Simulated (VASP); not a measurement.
```
Na2PdC2
1.0
    4.51296     0.00000     0.00000
   -2.25648     3.90834     0.00000
    0.00000     0.00000     5.26731
Na Pd C
2 1 2
Direct
  0.33333   0.66667   0.72013
  0.66667   0.33333   0.27987
  0.00000   0.00000   0.00000
  0.00000   0.00000   0.62040
  0.00000   0.00000   0.37960
```

All values below come from HSE06 screened hybrid, VASP's PBE PAW potentials (set 64) (plane waves; VASP 6.6.1). Settings: 500 eV cut-off, 4×4×4 Γ-centred mesh, Gaussian smearing of 0.050 eV, potentials Na_pv Pd C.

**Question.** Give the stress tensor in GPa (positive for a compressed cell).

**Answer.** 
```
-0.44   0.00   0.00
 0.00  -0.44   0.00
 0.00   0.00  -2.43
```
The pressure is its mean diagonal, -1.10 GPa.

The structure comes from a computed database's Na2PdC2 entry (P-3m1); how it stands against other phases isn't given here. It was relaxed first. The cell's shape comes from a PBE relaxation.
